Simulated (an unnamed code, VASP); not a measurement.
## GaS (GaS monolayer): VASP beside the unnamed code

Wanted: the spread between two codes on one cell, functional and k mesh.

Program: the unnamed code. Level of theory: plane waves, with VASP 6.6.1 beside it; band structure at PBE with D3(BJ), single point at PBE with D3(BJ) and band structure at PBE with D3(BJ), spin-orbit coupling. Results are calculated unless marked as measured.

### 1. The structure

The cell holds 4 atoms: 2 Ga and 2 S. Its edges and angles: a = 3.603 Å, b = 3.603 Å, c = 22.000 Å, α = 90.0°, β = 90.0°, γ = 120.0°. Vacuum lies along c.

### 2. The unnamed code: band structure, PBE with D3(BJ)

The unnamed code runs on its default PAW (the set named soft_2) files.

The same path points are solved in both programs, so levels can be compared one by one.

input.yaml

```yaml
crystal:
  lattice:
    - [3.6031627743, 0.0, 0.0]
    - [-1.8015813871, 3.1204304965, 0.0]
    - [0.0, 0.0, 22.0]
  atoms:
    - { symbol: Ga, position: [0.3333333333, 0.6666666667, 0.4442858712] }
    - { symbol: Ga, position: [0.3333333333, 0.6666666667, 0.5557141288] }
    - { symbol: S, position: [0.6666666667, 0.3333333333, 0.3942470002] }
    - { symbol: S, position: [0.6666666667, 0.3333333333, 0.6057529998] }
hamiltonian:
  xc: pbe
  pseudopotentials: { kind: paw }
  dispersion: d3bj
kpoints:
  mp_grid: { grid: [12, 12, 1] }
  band_path:
    path:
      - [0.0, 0.0, 0.0]
      - [0.03846, 0.0, 0.0]
      - [0.07692, 0.0, 0.0]
      - [0.15385, 0.0, 0.0]
      - [0.19231, 0.0, 0.0]
      - [0.26923, 0.0, 0.0]
      - [0.30769, 0.0, 0.0]
      - [0.34615, 0.0, 0.0]
      - [0.42308, 0.0, 0.0]
      - [0.46154, 0.0, 0.0]
      - [0.5, 0.0, 0.0]
      - [0.48718, 0.02564, 0.0]
      - [0.47436, 0.05128, 0.0]
      - [0.44872, 0.10256, 0.0]
      - [0.4359, 0.12821, 0.0]
      - [0.41026, 0.17949, 0.0]
      - [0.39744, 0.20513, 0.0]
      - [0.37179, 0.25641, 0.0]
      - [0.35897, 0.28205, 0.0]
      - [0.34615, 0.30769, 0.0]
      - [0.33333, 0.33333, 0.0]
      - [0.30769, 0.30769, 0.0]
      - [0.25641, 0.25641, 0.0]
      - [0.23077, 0.23077, 0.0]
      - [0.20513, 0.20513, 0.0]
      - [0.15385, 0.15385, 0.0]
      - [0.12821, 0.12821, 0.0]
      - [0.10256, 0.10256, 0.0]
      - [0.07692, 0.07692, 0.0]
      - [0.05128, 0.05128, 0.0]
      - [0.0, 0.0, 0.0]
    npoints: 1
scf:
  occupations: { method: gaussian, width: 0.03 }
  n_extra_bands: 8
efield:
  axis: 3
  dipole_correction: true
  ramp_width: 0.04
output:
  forces: true
  eigenvalues: true
  write_density: true
  write_potential: true
  elf: true
  volumetric_format: npy
```

Command:

```bash
dft run input.yaml --threads 2 --pin off --max-ram 4608MiB --backend cpu --events-out ev --progress --plain --runs-dir out
```

Numbers of over 12 decimals in the logs are rounded to 6 here.

The log of the run:

```text
scf.n_extra_bands = 8 over 19 filled bands (N_el = 38.0): the run solves 27 bands
Engine: dft, aarch64-unknown-linux-gnu
Pseudopotentials: kind: paw
Pseudopotential: Ga, paw, valence charge 13, recommended cutoff 420 eV (normal), Ga.paw
Pseudopotential: S, paw, valence charge 6, recommended cutoff 420 eV (normal), S.paw
Functional definition: PBE
  parameter kappa = 0.804
  parameter beta = 0.066725
  exchange = pbe_x(kappa = kappa, mu = beta*pi^2/3)
  correlation = pbe_c(beta = beta)
Crystal: 4 atoms, lattice volume = 247.355 Å³
Basis set: ecut = 420 eV, 4777 PW (Γ), exchange–correlation on 50×50×300 points (8 copies of the dense FFT grid, shifted against one another)
Bands: 27, of which v1, the nominal top of the filled ones, is band 19 counted from 1 (18 counted from 0)
Symmetry: 6 space group operations
k-points: 19 of 144 (time reversal used)
Non-local potential: Ga, projectors of the file, l = 0: 2, l = 1: 2, l = 2: 3, l = 3: 1
Non-local potential: S, projectors of the file, l = 0: 2, l = 1: 2, l = 2: 2
PAW form: soft (Blöchl's): semilocal exchange-correlation on the pseudo side does not see the compensation charge
PAW one-centre angular grid: Ga, 590 points (default); XC on 64 Gauss nodes
PAW one-centre angular grid: S, 110 points (default); XC on 64 Gauss nodes
Initial density: superposition of atomic densities (neutral atoms: chi_scale 0, normalization atom), corrected by the library's trained network
Initial wavefunctions: pseudopotential atomic-orbital guess
Functional: x = pbe(κ = 0.804, μ = 0.219515), c = pbe(β = 0.066725)
SCF iter   1: F=—  HF=-9373.624980 eV  |F-HF|=—  |Δ(HF+E_count)|=         —  Δρ=1.03e-3  dr2=2.74e-3  ethr=1.77e-3  p=0.000 e·Å  D=3.50e-14 V/Å  ΔV_dip=-0.00 eV  dr2_dipole=7.48e-8  V_vac-E_F(+/−)=5.14/5.14 eV  ⟨swp⟩=7.5  Hψ=2736  notcnv=0  defer=2
efield: sawtooth ramp at fractional position 0.9800 (placed from the atoms, in the widest stretch of the axis that holds none; the zero of the levels goes with the place), width 0.0400; the density the first Hamiltonian is built on has a dipole p = 0.000 e·Å; the dipole correction subtracts the counter field D = 3.50e-14 V/Å, which shifts the + side's vacuum level by -0.00 eV against the − side's; the planar-averaged density in the ramp window peaks in size at 1.4e-5 e/Å³
preconditioner: auto → none  [insulator: Δε(μ)=2.536 eV  Ē_g=15.491 eV  σ=0.030 eV  W_gap=1.00  n_scr=12 (ndim 8)  ℏωp=14.6 eV  f_vac=0.634  D(μ)=0.00/eV (n_scr^D=0)  ε∞_Penn≈1.9]
SCF iter   2: F=—  HF=-9373.622887 eV  |F-HF|=—  |Δ(HF+E_count)|=   2.09e-3  Δρ=4.55e-4  dr2=7.34e-4  ethr=7.22e-6  p=-0.000 e·Å  D=-1.65e-4 V/Å  ΔV_dip=0.00 eV  dr2_dipole=1.11e-6  V_vac-E_F(+/−)=5.08/5.07 eV  ⟨swp⟩=2.1  Hψ=1120  notcnv=0  defer=45
SCF iter   3: F=—  HF=-9373.623203 eV  |F-HF|=—  |Δ(HF+E_count)|=   3.15e-4  Δρ=2.79e-4  dr2=7.04e-4  ethr=1.93e-6  p=0.001 e·Å  D=4.52e-4 V/Å  ΔV_dip=-0.01 eV  dr2_dipole=9.47e-6  V_vac-E_F(+/−)=5.06/5.07 eV  ⟨swp⟩=2.2  Hψ=879  notcnv=0  defer=45
SCF iter   4: F=—  HF=-9373.623217 eV  |F-HF|=—  |Δ(HF+E_count)|=   1.45e-5  Δρ=1.13e-4  dr2=1.00e-4  ethr=1.85e-6  p=-0.001 e·Å  D=-6.27e-4 V/Å  ΔV_dip=0.01 eV  dr2_dipole=1.82e-5  V_vac-E_F(+/−)=5.04/5.02 eV  ⟨swp⟩=2.2  Hψ=586  notcnv=0  defer=45
SCF iter   5: F=—  HF=-9373.623260 eV  |F-HF|=—  |Δ(HF+E_count)|=   4.25e-5  Δρ=7.50e-5  dr2=9.40e-5  ethr=2.64e-7  p=0.001 e·Å  D=8.24e-4 V/Å  ΔV_dip=-0.02 eV  dr2_dipole=3.13e-5  V_vac-E_F(+/−)=5.01/5.03 eV  ⟨swp⟩=2.0  Hψ=570  notcnv=0  defer=45
SCF iter   6: F=—  HF=-9373.623349 eV  |F-HF|=—  |Δ(HF+E_count)|=   8.89e-5  Δρ=3.41e-5  dr2=3.50e-6  ethr=2.47e-7  p=0.000 e·Å  D=1.11e-4 V/Å  ΔV_dip=-0.00 eV  dr2_dipole=5.76e-7  V_vac-E_F(+/−)=5.02/5.02 eV  ⟨swp⟩=1.4  Hψ=481  notcnv=0  defer=45
SCF iter   7: F=—  HF=-9373.623355 eV  |F-HF|=—  |Δ(HF+E_count)|=   5.98e-6  Δρ=1.05e-5  dr2=1.70e-7  ethr=9.21e-9  p=0.000 e·Å  D=1.48e-5 V/Å  ΔV_dip=-0.00 eV  dr2_dipole=1.43e-8  V_vac-E_F(+/−)=5.02/5.02 eV  ⟨swp⟩=2.0  Hψ=620  notcnv=0  defer=45
iter 8 met the thresholds in force, and the SCF goes on: an eigenvalue changes by 10.47 meV, over its tolerance of 10.00 meV (output.eigenvalues, Limitations)
SCF iter   8: F=-9373.623355 eV  HF=-9373.623355 eV  |F-HF|=2.85e-8  |Δ(HF+E_count)|=   6.01e-7  Δρ=3.07e-6  dr2=1.14e-8  ethr=2.63e-10  p=0.000 e·Å  D=1.31e-6 V/Å  ΔV_dip=-0.00 eV  dr2_dipole=1.50e-10  V_vac-E_F(+/−)=5.02/5.02 eV  ⟨swp⟩=17.2  Hψ=4380  notcnv=0
SCF iter   9: F=-9373.623355 eV  HF=-9373.623355 eV  |F-HF|=1.11e-10  |Δ(HF+E_count)|=   3.18e-8  Δρ=5.10e-7  dr2=7.77e-10  ethr=3.00e-11  p=-0.000 e·Å  D=-3.83e-8 V/Å  ΔV_dip=0.00 eV  dr2_dipole=9.89e-13  V_vac-E_F(+/−)=5.02/5.02 eV  ⟨swp⟩=9.1  Hψ=3356  notcnv=0
SCF 1 converged in 9 iterations: F = -9373.623355 eV  dr2 = 7.77e-10
  greatest PAW one-centre occupation: 0.995 electrons in one spin orbital (limit 2), on the Ga atom at site 0 (counted from 0), in its partial waves of l = 2
NSCF: frozen V_eff on 31 k-points
efield: sawtooth ramp at fractional position 0.9800 (kept from the solve that this one continues, or follows in the run), width 0.0400; the density the first Hamiltonian is built on has a dipole p = -0.000 e·Å; the dipole correction subtracts the counter field D = -3.83e-8 V/Å, which shifts the + side's vacuum level by +0.00 eV against the − side's; the planar-averaged density in the ramp window peaks in size at 7.8e-6 e/Å³
WARN: The output density's exchange-correlation potential varies sharply where the density is thin. Do not read a vacuum level from v_tot or v_xc, or from such a field of the output density. On a cell that repeats whose density bears no net charge and no dipole along the vacuum's axis use v_es (v_loc + v_h of the components); under efield.dipole_correction with no amplitude use v_es + v_field, which holds any externa [...]
SCF converged after 9 iterations
an eigenvalue changed by more than its tolerance at an iteration that met the thresholds in force, so the SCF went on 1 time: the last check found none over its tolerance
Free energy (F): -9373.623355 eV
Harris-Foulkes:  -9373.623355 eV  (|F-HF|=1.11e-10)
Internal energy: -9373.623355 eV  (E = F + TS)
E sigma→0 (E₀):  -9373.623355 eV
Fermi energy:    -0.871263 eV
Dipole field:    D = -0.000001 V/Å  (p = -0.000002 e·Å, saw-weighted, corrected)
Work function:   Φ+ = 5.0209 eV   Φ− = 5.0209 eV
Levels:          The Fermi level and band energies are counted from a zero that moves with the ramp; work functions are not
--- Per-component energies (eV) ---
  E_band       = -451.201530
  E_kinetic    = 443.155851
  E_local      = -27010.295913  (includes V_loc(G=0)·N_el)
  E_nonlocal   = 907.602299
  E_hartree    = 13165.897569
  E_xc         = -331.231090
  E_vxc        = -289.256557  (∫ρ·V_xc dr)
  E_paw        = -5179.372396  (= ΣΔE_a)
  E_vpaw       = -834.203849  (= ΣTr[D̂ρ^β])
  E_aug_tail   = -0.000218  (compensation charges beyond the density's cutoff)
  E_efield     = 0.000000  (sawtooth field / dipole correction)
  E_vefield    = 0.000000  (∫n·V_field dr)
  E_ewald      = 8631.453936
  E_disp       = -0.833393  (pairwise vdW)
  E_smearing   = -0.000000  (= −TS)
  E_closure    = -0.000000  (closes the sum)
  Σ components = -9373.623355   (vs F -9373.623355, Δ=0.00e0)
--- Forces (eV/Å), atoms counted from 1 ---
  atom   1  Ga     0.00000000     0.00000000    -0.10861440
  atom   2  Ga    -0.00000000     0.00000000     0.10861291
  atom   3  S      0.00000000    -0.00000000     0.12014881
  atom   4  S      0.00000000    -0.00000000    -0.12014907
  max |Σ_I F_I| component: 1.76e-6 eV/Å
--- Band table (eV; the first three rows and the last of 19) ---
  k-point 0: bands = [... 15 lower, -2.9305, -2.8347, -2.8347, -2.2481, 0.4224, 1.5147, 3.2418, 3.2418, ... 4 higher]
  k-point 1: bands = [... 15 lower, -3.3094, -3.0409, -2.9324, -2.1807, 0.8165, 1.8927, 2.9013, 3.3710, ... 4 higher]
  k-point 2: bands = [... 15 lower, -4.1102, -3.3171, -3.1794, -2.1473, 1.3614, 1.7643, 3.1240, 3.6408, ... 4 higher]
  k-point 18: bands = [... 15 lower, -5.7975, -4.2896, -3.6643, -3.4914, 0.6050, 1.7059, 2.8181, 3.6546, ... 4 higher]
```

Elapsed: 22 s, on 2 threads of Arm Neoverse N1, shared host; peak memory 0.48 GiB; 43 s of CPU time.

(Continued in part 2 of 3.)

[Lines on the potential files, build, host, timing and source positions are cut from VASP's logs without a mark.]

[Logs are printed without paths, hosts, clocks, repeated set-up lines and the standing remarks that a program may print on its own settings, such as how far it seeks lower states.]

[Hosts, paths, dates, database ids (printed as entryN), source tags and the programs' standing remarks are cut or masked in the printed files.]
